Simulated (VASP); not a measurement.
# TePd (F-43m) in VASP: single point with PBE

Aim: the single point of TePd with PBE.

All numbers are computed with VASP 6.6.1; they aren't measurements. Logs are shortened: lines on timing, memory, paths and dates and some standing lists are left out, and cuts for length are marked.

### 1 Starting point

It takes space group F-43m (No. 216, cubic). The conventional cell has a = 6.466 Å, b = 6.466 Å, c = 6.466 Å, α = 90.00°, β = 90.00°, γ = 90.00°. Pd (site symmetry -43m) has 4 Te at 2.80 Å as nearest neighbours. Around Te (site symmetry -43m) lie 4 Pd at 2.80 Å.

The cell was built by a generator and needn't be a form met in nature.

### 2 Single point, PBE

Contents of INCAR:

```
SYSTEM = TePd
  ALGO = Normal
  EDIFF = 1E-7
  ENCUT = 520
  GGA = PE
  ISIF = 2
  ISMEAR = 0
  LASPH = .True.
  LCHARG = .False.
  LREAL = .False.
  LWAVE = .False.
  NBANDS = 15
  NELM = 100
  PREC = Accurate
  SIGMA = 0.1
```

Contents of KPOINTS:

```
k-points
0
Gamma
  6 6 6
  0 0 0
```

Contents of POSCAR:

```
TePd
1.0
    0.0000000000      3.2331600000      3.2331600000
    3.2331600000      0.0000000000      3.2331600000
    3.2331600000      3.2331600000      0.0000000000
Pd Te
1 1
Direct
    0.0000000000      0.0000000000      0.0000000000
    0.7500000000      0.7500000000      0.7500000000
```

Potentials or basis: VASP PAW PBE potentials, release 64 (Pd, Te).

Run with:

```sh
$ cat potpaw_PBE.64/Pd/POTCAR potpaw_PBE.64/Te/POTCAR > POTCAR
$ mpirun -np 1 vasp_std > vasp.out
```

OUTCAR:

```text
SYSTEM = TePd
   EDIFF = 1E-7
   ENCUT = 520
   GGA = PE
   ISIF = 2
   ISMEAR = 0
   LASPH = .True.
   LREAL = .False.
   NELM = 100
   PREC = Accurate

 ion  position               nearest neighbor table
   1  0.000  0.000  0.000-   2 2.80   2 2.80   2 2.80   2 2.80
   2  0.750  0.750  0.750-   1 2.80   1 2.80   1 2.80   1 2.80

  LATTYP: Found a face centered cubic cell.
 ALAT       =     6.4663200000

  Lattice vectors:

 A1 = (   0.0000000000,   3.2331600000,   3.2331600000)
 A2 = (   3.2331600000,   0.0000000000,   3.2331600000)
 A3 = (   3.2331600000,   3.2331600000,   0.0000000000)

Analysis of symmetry for initial positions (statically):
=====================================================================
 Subroutine PRICEL returns:
 Original cell was already a primitive cell.

 Routine SETGRP: Setting up the symmetry group for a
 face centered cubic supercell.

 Subroutine GETGRP returns: Found 24 space group operations
 (whereof 24 operations were pure point group operations)
 out of a pool of 48 trial point group operations.

The static configuration has the point symmetry T_d .

Analysis of symmetry for dynamics (positions and initial velocities):
=====================================================================
 Subroutine PRICEL returns:
 Original cell was already a primitive cell.

 Routine SETGRP: Setting up the symmetry group for a
 face centered cubic supercell.

 Subroutine GETGRP returns: Found 24 space group operations
 (whereof 24 operations were pure point group operations)
 out of a pool of 48 trial point group operations.

The dynamic configuration has the point symmetry T_d .

 Subroutine INISYM returns: Found 24 space group operations
 (whereof 24 operations are pure point group operations),
 and found     1 'primitive' translations

----------------------------------------------------------------------------------------

                                     Primitive cell

  volume of cell :      67.5945

  direct lattice vectors                    reciprocal lattice vectors
     0.000000000  3.233160000  3.233160000    -0.154647466  0.154647466  0.154647466
     3.233160000  0.000000000  3.233160000     0.154647466 -0.154647466  0.154647466
     3.233160000  3.233160000  0.000000000     0.154647466  0.154647466 -0.154647466

  length of vectors
     4.572378721  4.572378721  4.572378721     0.267857268  0.267857268  0.267857268

  position of ions in fractional coordinates (direct lattice)
     0.000000000  0.000000000  0.000000000
     0.750000000  0.750000000  0.750000000

  ion indices of the primitive-cell ions
   primitive index   ion index
                 1           1
                 2           2

----------------------------------------------------------------------------------------

 KPOINTS: k-points

Automatic generation of k-mesh.
 Grid dimensions read from file:
 generate k-points for:    6    6    6

 Generating k-lattice:

  Cartesian coordinates                     Fractional coordinates (reciprocal lattice)
    -0.025774578  0.025774578  0.025774578     0.166666667  0.000000000  0.000000000
     0.025774578 -0.025774578  0.025774578     0.000000000  0.166666667  0.000000000
     0.025774578  0.025774578 -0.025774578     0.000000000  0.000000000  0.166666667

  Length of vectors
     0.044642878  0.044642878  0.044642878

  Shift w.r.t. Gamma in fractional coordinates (k-lattice)
     0.000000000  0.000000000  0.000000000

 Subroutine IBZKPT returns following result:
 ===========================================

 Found     16 irreducible k-points:

 Following reciprocal coordinates:
            Coordinates               Weight
  0.000000  0.000000  0.000000      1.000000
  0.166667  0.000000  0.000000      8.000000
  0.333333  0.000000  0.000000      8.000000
  0.500000  0.000000  0.000000      4.000000
  0.166667  0.166667  0.000000      6.000000
  0.333333  0.166667  0.000000     24.000000
[... 8 lines left out ...]
 -0.333333  0.333333  0.166667     24.000000
 -0.333333  0.500000  0.166667     12.000000
   k-points           NKPTS =     16   k-points in BZ     NKDIM =     16   number of bands    NBANDS=     15
   number of dos      NEDOS =    301   number of ions     NIONS =      2
   total plane-waves  NPLWV =  46656
   dimension x,y,z NGX =    36 NGY =   36 NGZ =   36
   dimension x,y,z NGXF=    72 NGYF=   72 NGZF=   72
   ions per type =               1   1
   NGX,Y,Z   is equivalent  to a cutoff of  13.09, 13.09, 13.09 a.u.
   NGXF,Y,Z  is equivalent  to a cutoff of  26.18, 26.18, 26.18 a.u.
 SYSTEM =  TePd
   PREC   = accura    normal or accurate (medium, high low for compatibility)
   ISTART =      0    job   : 0-new  1-cont  2-samecut
   ICHARG =      2    charge: 1-file 2-atom 10-const
   ISPIN  =      1    spin polarized calculation?
   LNONCOLLINEAR =      F non collinear calculations
   LSORBIT =      F    spin-orbit coupling
   LASPH  =      T    aspherical Exc in radial PAW
   ENCUT  =  520.0 eV  38.22 Ry    6.18 a.u.   8.50  8.50  8.50*2*pi/ulx,y,z
   NELM   =    100;   NELMIN=  2; NELMDL= -5     # of ELM steps
   EDIFF  = 0.1E-06   stopping-criterion for ELM
   LREAL  =      F    real-space projection
   EDIFFG = 0.1E-05   stopping-criterion for IOM
   NSW    =      0    number of steps for IOM
   IBRION =     -1    ionic relax: 0-MD 1-quasi-New 2-CG
   NFREE  =      0    steps in history (QN), initial steepest desc. (CG)
   ISIF   =      2    stress and relaxation
   ISYM   =      2    0-nonsym 1-usesym 2-fastsym
   POTIM  = 0.5000    time-step for ionic-motion
   TEBEG  =    0.0;   TEEND  =   0.0 temperature during run
   PSTRESS=    0.0 pullay stress
   NELECT =      16.0000    total number of electrons
   NUPDOWN=      -1.0000    fix difference up-down
   EMIN   =  10.00;   EMAX   =-10.00  energy-range for DOS
   EFERMI =   0.00;   METHOD = LEGACY
   ISMEAR =     0;   SIGMA  =   0.10  broadening in eV -4-tet -1-fermi 0-gaus
   EFERMI_NEDOS =   21; number of points for ismear=-14 and -15
   IALGO  =     38    algorithm
   IMIX   =      4    mixing-type and parameters
     AMIX     =   0.40;   BMIX     =  1.00
     AMIX_MAG =   1.60;   BMIX_MAG =  1.00
  volume/ion in A,a.u.               =      33.80       228.08
  Fermi-wavevector in a.u.,A,eV,Ry     =   1.012693  1.913711 13.953404  1.025546
  Thomas-Fermi vector in A             =   2.145817
   LORBIT       =      0    0 simple, 1 ext, 2 COOP (PROOUT), +10 PAW based schemes
   GGA     = PE    functional components
   LHFCALC =     F    Hartree Fock is set to
   AEXX    =    0.0000 exact exchange contribution
   IVDW    =     0    specifies the selected vdW correction
   LEPSILON=     F    determine dielectric tensor
   LRPA    =     F    only Hartree local field effects (RPA)
 non-spin polarized calculation
 Gauss-broadening in eV      SIGMA  =   0.10
  energy-cutoff  :      520.00
  volume of cell :       67.59
 maximum number of plane-waves:      1853
 NGX is ok and might be reduce to    36
   NGX = 17   NGY = 17   NGZ = 17

 number of electron      15.9999999 magnetization

 Free energy of the ion-electron system (eV)
  ---------------------------------------------------
  ext. energy  EPLUGINS =         0.00000000
  ---------------------------------------------------
  free energy    TOTEN  =        -8.29814819 eV

  energy without entropy =       -8.28991626  energy(sigma->0) =       -8.29403222

 E-fermi :   3.4072     XC(G=0):  -8.6388

 val. band max:        3.3576200746   @ k =  -0.3333   0.3333   0.0000
 cond. band min:       3.5001011799   @ k =   0.5000   0.3333   0.1667
 fundamental gap:      0.1424811053
 Fermi energy:         3.4072430550

 k-point     1 :       0.0000    0.0000    0.0000
  band No.  band energies     occupation
      1      -7.7671      2.00000
      2       0.0475      2.00000
      3       0.0475      2.00000
      4       0.0475      2.00000
      5       1.4225      2.00000
      6       1.4225      2.00000
      7       4.9001      0.00000
      8       4.9001      0.00000
      9       4.9001      0.00000
     10       5.5773      0.00000
     11       9.3528      0.00000
     12       9.3528      0.00000
     13       9.3528      0.00000
     14      12.4398      0.00000
     15      13.8803      0.00000

 k-point     2 :       0.1667    0.0000    0.0000
  band No.  band energies     occupation
      1      -7.6630      2.00000
      2      -0.0532      2.00000
      3       0.1008      2.00000
      4       0.1008      2.00000
      5       1.4122      2.00000
      6       1.4122      2.00000
      7       3.6163      0.00311
      8       4.6447      0.00000
      9       4.6447      0.00000
     10       6.5200      0.00000
     11       9.2632      0.00000
     12       9.6819      0.00000
     13       9.6819      0.00000
     14      12.9446      0.00000
     15      12.9446      0.00000

 k-point     3 :       0.3333    0.0000    0.0000
  band No.  band energies     occupation
      1      -7.4398      2.00000
      2      -0.1939      2.00000
      3       0.1989      2.00000
      4       0.1989      2.00000
      5       1.4277      2.00000
      6       1.4277      2.00000
      7       2.2063      2.00000
      8       4.1742      0.00000
      9       4.1742      0.00000
     10       6.8111      0.00000
     11       9.9589      0.00000
     12       9.9589      0.00000
     13      10.3811      0.00000
     14      12.5534      0.00000
     15      13.3122      0.00000

 k-point     4 :       0.5000    0.0000    0.0000
  band No.  band energies     occupation
      1      -7.3194      2.00000
      2      -0.2178      2.00000
      3       0.2409      2.00000
      4       0.2409      2.00000
      5       1.4611      2.00000
      6       1.4611      2.00000
      7       1.5902      2.00000
      8       3.9426      0.00000
      9       3.9426      0.00000
     10       6.7718      0.00000
     11       9.9251      0.00000
     12       9.9251      0.00000
     13      11.2176      0.00000
     14      12.9073      0.00000
     15      14.5538      0.00000
[... 163 lines left out ...]
 k-point    14 :       0.5000    0.3333    0.1667
  band No.  band energies     occupation
      1      -7.2883      2.00000
      2      -0.2174      2.00000
      3       0.2461      2.00000
      4       0.4170      2.00000
      5       1.3786      2.00000
      6       1.4651      2.00000
      7       2.1523      2.00000
      8       2.7291      2.00000
      9       3.5001      0.18911
     10       8.4466      0.00000
     11       8.7312      0.00000
     12       9.6884      0.00000
     13      11.9758      0.00000
     14      12.5037      0.00000
     15      14.8733      0.00000

 k-point    15 :      -0.3333    0.3333    0.1667
  band No.  band energies     occupation
      1      -7.2075      2.00000
      2       0.0016      2.00000
      3       0.0996      2.00000
      4       0.5199      2.00000
      5       1.3094      2.00000
      6       1.4850      2.00000
      7       1.7786      2.00000
      8       2.5259      2.00000
      9       3.1946      1.99737
     10       8.6035      0.00000
     11       9.0546      0.00000
     12      10.2295      0.00000
     13      11.6526      0.00000
     14      12.7040      0.00000
     15      14.6750      0.00000

 k-point    16 :      -0.3333    0.5000    0.1667
  band No.  band energies     occupation
      1      -7.1687      2.00000
      2      -0.2531      2.00000
      3       0.3668      2.00000
      4       0.6324      2.00000
      5       1.3872      2.00000
      6       1.6589      2.00000
      7       1.6957      2.00000
      8       2.2425      2.00000
      9       2.8348      2.00000
     10       8.3611      0.00000
     11       8.6513      0.00000
     12      11.1701      0.00000
     13      11.3070      0.00000
     14      14.1929      0.00000
     15      15.3120      0.00000

------------------------ aborting loop because EDIFF is reached ----------------------------------------

  FORCE on cell =-STRESS in cart. coord.  units (eV):
  Direction    XX          YY          ZZ          XY          YZ          ZX
  --------------------------------------------------------------------------------------
  -------------------------------------------------------------------------------------
  Total       -3.4499488     -3.4499488     -3.4499488      0.0000000      0.0000000      0.0000000
  in kB      -81.7733221    -81.7733221    -81.7733221      0.0000000      0.0000000      0.0000000
  external PRESSURE =     -81.7733221 kB  Pullay stress =       0.0000000 kB

 VOLUME and BASIS-vectors are now :
 -----------------------------------------------------------------------------
  energy-cutoff  :      520.00
  volume of cell :       67.59
      direct lattice vectors                 reciprocal lattice vectors
     0.000000000  3.233160000  3.233160000    -0.154647466  0.154647466  0.154647466
     3.233160000  0.000000000  3.233160000     0.154647466 -0.154647466  0.154647466
     3.233160000  3.233160000  0.000000000     0.154647466  0.154647466 -0.154647466

 POSITION                                       TOTAL-FORCE (eV/Angst)
 -----------------------------------------------------------------------------------
      0.00000      0.00000      0.00000         0.000000     -0.000000     -0.000000
      4.84974      4.84974      4.84974        -0.000000      0.000000      0.000000
 -----------------------------------------------------------------------------------
    total drift:                               -0.000000     -0.000000     -0.000000

  FREE ENERGIE OF THE ION-ELECTRON SYSTEM (eV)
  ---------------------------------------------------
  free  energy   TOTEN  =        -8.2981481931 eV

  energy  without entropy=       -8.2899162554  energy(sigma->0) =       -8.29403222
```

It took 13 s on 1 thread of AMD EPYC 9R45 (Zen 5), shared host; peak memory 0.18 GiB.

Results:

| Item | Value |
| --- | --- |
| Free energy | -8.2981 eV |
| Pressure | -8.2 GPa |
| Band gap on the k mesh | none (metal or under the smearing width) |
